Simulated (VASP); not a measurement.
Output of a VASP run:

OUTCAR:
```
 ion  position               nearest neighbor table
   1  0.839  0.678  0.250-   5 2.49   4 2.49   6 2.55   6 2.55   3 2.55   3 2.55   7 2.58   7 2.58
                             8 2.61   8 2.61   5 2.67   4 2.67
   2  0.161  0.322  0.750-   6 2.49   3 2.49   5 2.55   5 2.55   4 2.55   4 2.55   8 2.58   8 2.58
                             7 2.61   7 2.61   6 2.67   3 2.67
   3  0.161  0.839  0.750-   2 2.49   6 2.49   5 2.55   5 2.55   1 2.55   1 2.55   8 2.58   8 2.58
                             7 2.61   7 2.61   2 2.67   6 2.67
   4  0.839  0.161  0.250-   1 2.49   5 2.49   6 2.55   6 2.55   2 2.55   2 2.55   7 2.58   7 2.58
                             8 2.61   8 2.61   1 2.67   5 2.67
   5  0.322  0.161  0.250-   1 2.49   4 2.49   3 2.55   3 2.55   2 2.55   2 2.55   7 2.58   7 2.58
                             8 2.61   8 2.61   1 2.67   4 2.67
   6  0.678  0.839  0.750-   2 2.49   3 2.49   4 2.55   4 2.55   1 2.55   1 2.55   8 2.58   8 2.58
                             7 2.61   7 2.61   2 2.67   3 2.67
   7  0.333  0.667  0.250-   5 2.58   1 2.58   4 2.58   4 2.58   5 2.58   1 2.58   3 2.61   3 2.61
                             2 2.61   2 2.61   6 2.61   6 2.61
   8  0.667  0.333  0.750-   6 2.58   2 2.58   3 2.58   3 2.58   6 2.58   2 2.58   4 2.61   4 2.61
                             1 2.61   1 2.61   5 2.61   5 2.61
  LATTYP: Found a hexagonal cell.
 ALAT       =     5.1648959816
 C/A-ratio  =     0.8163154546
 Subroutine PRICEL returns:
 Original cell was already a primitive cell.
 Subroutine GETGRP returns: Found 24 space group operations
The static configuration has the point symmetry D_3d.
 The point group associated with its full space group is D_6h.
The dynamic configuration has the point symmetry D_3d.
The overall configuration has the point symmetry D_3d.
 Subroutine INISYM returns: Found 24 space group operations
 Subroutine IBZKPT returns following result:
 Found     50 irreducible k-points:

 Following reciprocal coordinates:
            Coordinates               Weight
  0.000000  0.000000  0.000000      1.000000
  0.125000  0.000000  0.000000      6.000000
  0.250000  0.000000  0.000000      6.000000
  0.375000  0.000000  0.000000      6.000000
  0.500000  0.000000  0.000000      3.000000
  0.125000  0.125000  0.000000      6.000000
  0.250000  0.125000  0.000000     12.000000
  0.375000  0.125000  0.000000     12.000000
  0.250000  0.250000  0.000000      6.000000
  0.375000  0.250000  0.000000      6.000000
  0.000000  0.000000  0.125000      2.000000
  0.125000  0.000000  0.125000     12.000000
  0.250000  0.000000  0.125000     12.000000
  0.375000  0.000000  0.125000     12.000000
  0.500000  0.000000  0.125000      6.000000
  0.125000  0.125000  0.125000     12.000000
  0.250000  0.125000  0.125000     24.000000
  0.375000  0.125000  0.125000     24.000000
  0.250000  0.250000  0.125000     12.000000
  0.375000  0.250000  0.125000     12.000000
  0.000000  0.000000  0.250000      2.000000
  0.125000  0.000000  0.250000     12.000000
  0.250000  0.000000  0.250000     12.000000
  0.375000  0.000000  0.250000     12.000000
  0.500000  0.000000  0.250000      6.000000
  0.125000  0.125000  0.250000     12.000000
  0.250000  0.125000  0.250000     24.000000
  0.375000  0.125000  0.250000     24.000000
  0.250000  0.250000  0.250000     12.000000
  0.375000  0.250000  0.250000     12.000000
  0.000000  0.000000  0.375000      2.000000
  0.125000  0.000000  0.375000     12.000000
  0.250000  0.000000  0.375000     12.000000
  0.375000  0.000000  0.375000     12.000000
  0.500000  0.000000  0.375000      6.000000
  0.125000  0.125000  0.375000     12.000000
  0.250000  0.125000  0.375000     24.000000
  0.375000  0.125000  0.375000     24.000000
  0.250000  0.250000  0.375000     12.000000
  0.375000  0.250000  0.375000     12.000000
   k-points           NKPTS =     50   k-points in BZ     NKDIM =     50   number of bands    NBANDS=     53
   number of dos      NEDOS =    601   number of ions     NIONS =      8
   total plane-waves  NPLWV =  36288
   dimension x,y,z NGX =    36 NGY =   36 NGZ =   28
   dimension x,y,z NGXF=    72 NGYF=   72 NGZF=   56
   ions per type =               6   2
   PREC   = accura    normal or accurate (medium, high low for compatibility)
...
```

File OSZICAR:
```
       N       E                     dE             d eps       ncg     rms          rms(c)
DAV:   1     0.673398376167E+03    0.67340E+03   -0.27240E+04 12058   0.282E+03
DAV:   2     0.111090117925E+02   -0.66229E+03   -0.62592E+03 10600   0.674E+02
DAV:   3    -0.117523674245E+03   -0.12863E+03   -0.11702E+03 10605   0.218E+02
DAV:   4    -0.126441237451E+03   -0.89176E+01   -0.87857E+01 12181   0.671E+01
DAV:   5    -0.126636770447E+03   -0.19553E+00   -0.19522E+00 12036   0.103E+01    0.299E+01
DAV:   6    -0.117080849423E+03    0.95559E+01   -0.10241E+02 12166   0.933E+01    0.240E+01
DAV:   7    -0.114122662901E+03    0.29582E+01   -0.13065E+01 12008   0.386E+01    0.116E+01
DAV:   8    -0.114318409348E+03   -0.19575E+00   -0.14688E+00 13791   0.682E+00    0.547E+00
DAV:   9    -0.114308058239E+03    0.10351E-01   -0.25050E-01 12326   0.377E+00    0.190E+00
DAV:  10    -0.114314414842E+03   -0.63566E-02   -0.93414E-02 14202   0.231E+00    0.447E-01
DAV:  11    -0.114318022768E+03   -0.36079E-02   -0.10216E-02 11759   0.688E-01    0.321E-01
DAV:  12    -0.114317808385E+03    0.21438E-03   -0.14400E-03 11808   0.390E-01    0.841E-02
DAV:  13    -0.114317818387E+03   -0.10002E-04   -0.22848E-04 13340   0.115E-01    0.359E-02
DAV:  14    -0.114317859968E+03   -0.41581E-04   -0.91200E-05 11300   0.607E-02    0.263E-02
DAV:  15    -0.114317848948E+03    0.11020E-04   -0.71497E-06 11372   0.191E-02    0.679E-03
DAV:  16    -0.114317848897E+03    0.51299E-07   -0.16971E-06 12713   0.103E-02    0.427E-03
DAV:  17    -0.114317848674E+03    0.22270E-06   -0.15691E-07  8124   0.334E-03    0.163E-03
DAV:  18    -0.114317848639E+03    0.35696E-07   -0.32245E-08  5950   0.146E-03
   1 F= -.11431785E+03 E0= -.11431785E+03  d E =0.000000E+00  mag=    15.1578
       N       E                     dE             ncg
       N       E                     dE             ncg
```

### OUTCAR
```
------------------------ aborting loop because EDIFF is reached ----------------------------------------
  FORCE on cell =-STRESS in cart. coord.  units (eV):
  Direction    XX          YY          ZZ          XY          YZ          ZX
  --------------------------------------------------------------------------------------
  Total        0.0291229      0.0291229      0.5383131     -0.0000000      0.0000000      0.0000000
  in kB        0.4790408      0.4790408      8.8546657     -0.0000000      0.0000000      0.0000000
  external PRESSURE =       3.2709158 kB  Pullay stress =       0.0000000 kB
  volume of cell :       97.40
      direct lattice vectors                 reciprocal lattice vectors
     5.164895982  0.000000000  0.000000000     0.193614741  0.111783527  0.000000000
    -2.582447991  4.472930966  0.000000000     0.000000000  0.223567054  0.000000000
     0.000000000  0.000000000  4.216184411     0.000000000  0.000000000  0.237181276
 POSITION                                       TOTAL-FORCE (eV/Angst)
 -----------------------------------------------------------------------------------
      2.58245      3.03463      1.05405         0.000000     -0.000896     -0.000000
      0.00000      1.43830      3.16214        -0.000000      0.000896     -0.000000
     -1.33684      3.75378      3.16214         0.000776     -0.000448     -0.000000
      3.91929      0.71915      1.05405        -0.000776      0.000448     -0.000000
      1.24560      0.71915      1.05405         0.000776      0.000448      0.000000
      1.33684      3.75378      3.16214        -0.000776     -0.000448     -0.000000
     -0.00000      2.98196      1.05405         0.000000      0.000000     -0.000000
      2.58245      1.49098      3.16214        -0.000000      0.000000     -0.000000
 -----------------------------------------------------------------------------------
    total drift:                               -0.000326      0.000201      0.000014
  FREE ENERGIE OF THE ION-ELECTRON SYSTEM (eV)
  ---------------------------------------------------
  free  energy   TOTEN  =      -114.3178486387 eV

  energy  without entropy=     -114.3178486387  energy(sigma->0) =     -114.31784864

 total charge

# of ion       s       p       d       tot
------------------------------------------
    1        0.441   0.532   6.259   7.232
    2        0.441   0.532   6.259   7.232
    3        0.441   0.532   6.259   7.232
    4        0.441   0.532   6.259   7.232
    5        0.441   0.532   6.259   7.232
    6        0.441   0.532   6.259   7.232
    7        1.068   1.341  10.087  12.496
    8        1.068   1.341  10.087  12.496
--------------------------------------------------
tot          4.782   5.873  57.726  68.381

 magnetization (x)

# of ion       s       p       d       tot
------------------------------------------
    1        0.004  -0.027   2.643   2.619
    2        0.004  -0.027   2.643   2.619
    3        0.004  -0.027   2.643   2.619
    4        0.004  -0.027   2.643   2.619
    5        0.004  -0.027   2.643   2.619
    6        0.004  -0.027   2.643   2.619
    7        0.002  -0.165  -0.000  -0.163
    8        0.002  -0.165  -0.000  -0.163
--------------------------------------------------
tot          0.025  -0.494  15.856  15.387
```
(Selected blocks of OUTCAR.)

**POSCAR**
```
Fe3Ge
1
    5.1648959816    -0.0000000000     0.0000000000
   -2.5824479909     4.4729309661    -0.0000000000
    0.0000000000     0.0000000000     4.2161844113
Fe Ge
6 2
Direct
  0.8392217643   0.6784435287   0.2500000000
  0.1607782357   0.3215564713   0.7500000000
  0.1607782357   0.8392217643   0.7500000000
  0.8392217643   0.1607782357   0.2500000000
  0.3215564713   0.1607782357   0.2500000000
  0.6784435287   0.8392217643   0.7500000000
  0.3333330000   0.6666670000   0.2500000000
  0.6666670000   0.3333330000   0.7500000000
```

Question: Reconstruct the remaining input files.

Answer: Several could match; the one computed here: the input of the run itself, r2SCAN meta-GGA, plane waves, VASP's PBE PAW potentials (set 64).

File KPOINTS:
```
Automatic mesh
0
Gamma
8 8 8
0 0 0
```

**INCAR**
```
EDIFF  =  1E-7
LMIXTAU  =  .TRUE.
ISPIN  =  2   # spin-polarised
NEDOS  =  601
LCHARG  =  .FALSE.
ALGO  =  Normal   # blocked Davidson
LREAL  =  .FALSE.
LORBIT  =  11   # lm-projected
NELM  =  100   # most electronic steps
SYSTEM  =  Fe3Ge
LMAXMIX  =  4
LEFG  =  .TRUE.
ENCUT  =  400   # plane-wave cut-off (eV)
METAGGA  =  R2SCAN
PREC  =  Accurate
ISIF  =  2
LASPH  =  .TRUE.   # aspherical one-centre terms
LWAVE  =  .FALSE.
ISMEAR  =  -5   # tetrahedra, Bloechl
```

### KPOINTS_OPT
```
k-points along high-symmetry lines
6
Line-mode
Reciprocal
  0.000000   0.000000   0.000000 ! GAMMA
  0.500000   0.000000   0.000000 ! M

  0.500000   0.000000   0.000000 ! M
  0.333333   0.333333   0.000000 ! K

  0.333333   0.333333   0.000000 ! K
  0.000000   0.000000   0.000000 ! GAMMA

  0.000000   0.000000   0.000000 ! GAMMA
  0.000000   0.000000   0.500000 ! A

  0.000000   0.000000   0.500000 ! A
  0.500000   0.000000   0.500000 ! L

  0.500000   0.000000   0.500000 ! L
  0.333333   0.333333   0.500000 ! H

  0.333333   0.333333   0.500000 ! H
  0.000000   0.000000   0.500000 ! A

  0.500000   0.000000   0.500000 ! L
  0.500000   0.000000   0.000000 ! M

  0.333333   0.333333   0.500000 ! H
  0.333333   0.333333   0.000000 ! K
```

POTCAR, in this order: Fe Ge_d (PBE.64 set). Program: vasp_std. The INCAR's line for the spin-polarised start is left out here.

The run has a spin-polarised start. For a metal the tetrahedron method with Blöchl corrections gives inexact stress and forces.

The structure comes from a computed database's Fe3Ge entry (P6_3/mmc); how it stands against other phases isn't given here. It was relaxed first.
